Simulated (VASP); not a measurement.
Given:

```
CELL_PARAMETERS angstrom
      2.54287    -3.48828     0.00000
      2.54287     3.48828     0.00000
      0.00000     0.00000    13.98741
ATOMIC_POSITIONS crystal
  Hg 0.62189 0.37811 0.83285
  Hg 0.37811 0.62189 0.33285
  Br 0.64376 0.35624 0.45038
  Br 0.35624 0.64376 0.95038
  Br 0.89029 0.10971 0.71677
  Br 0.10971 0.89029 0.21677
```

These are PBE GGA, VASP's PBE PAW potentials (set 64) (plane waves; VASP) values and carry that method's errors. Settings: 400 eV cut-off, Gaussian smearing of 0.050 eV, potentials Hg Br.

Unless said otherwise, spin-orbit coupling is left out, though it shifts the bands of the heavy elements here.

**Question.** What does the run give for the band gap (along the path) with the smallest direct gap where there is one?

**Answer.** 
```json
{
 "band gap (along the path)": "2.65 eV",
 "smallest direct gap (along the path)": "2.65 eV"
}
```

Total energies compare only between runs with the same potentials, cut-off and functional.

The compound is HgBr2 in the sg36 structure. It was relaxed first, which changed the volume by +27 %.
